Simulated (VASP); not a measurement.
**YB6N (a cell with a defect): single point with PBE**

YB6N (a cell with a defect):

```
Y B N
1.0
     4.34463    0.00470   -0.00220
     0.00470    4.40077    0.01151
    -0.00220    0.01151    4.38069
Y B N
1 6 1
Direct
  0.99800 0.98833 0.02213
  0.20194 0.56849 0.51713
  0.53140 0.23014 0.47840
  0.81151 0.49317 0.53409
  0.54991 0.81061 0.49017
  0.49107 0.52299 0.19420
  0.52889 0.53611 0.81018
  0.43737 0.22153 0.85208
```

The cell was built by a generator and needn't be a form met in nature.

```
Program             : VASP 6.6.1
Task                : single point
Functional          : PBE
Potentials or basis : VASP PAW PBE potentials, release 64 (Y_sv, B, N)
Cutoff              : 520 eV
k mesh              : 3 × 3 × 3
Occupations         : gaussian, width 0.1 eV
Spin                : no spin polarisation
```

The pressure is -8.1 GPa, the largest force is 4.237 eV/Å and the band gap on the k mesh is none (metal or under the smearing width).

Forces on the atoms (eV/Å):
```
Y   -0.640 -0.425  0.224
B    0.508 -0.108 -1.703
B    0.099 -3.143  0.858
B    2.302  2.908 -2.047
B   -0.875  0.375 -0.733
B    0.343  1.215  2.190
B   -0.166  1.763  1.010
N   -1.570 -2.585  0.200
```

Stress tensor (GPa, compression positive):
```
-13.92   4.22  -3.61
  4.22  -2.99   4.16
 -3.61   4.16  -7.40
```

Levels at points of the mesh, in eV from the Fermi level:
| k point | band 14 | band 15 | band 16 | band 17 | band 18 | band 19 | band 20 | band 21 |
| --- | --- | --- | --- | --- | --- | --- | --- | --- |
| (0.00, 0.00, 0.00) | -3.44 | -2.46 | -1.71 | -0.52 | 0.46 | 0.75 | 1.34 | 2.27 |

Run time: 24 s on 1 thread of AMD EPYC 9R45 96-Core Processor (Zen 5) (shared host), peak memory 0.19 GiB.

Caveat: the k mesh is coarse (spacing up to 0.48 Å⁻¹), so the values aren't converged.
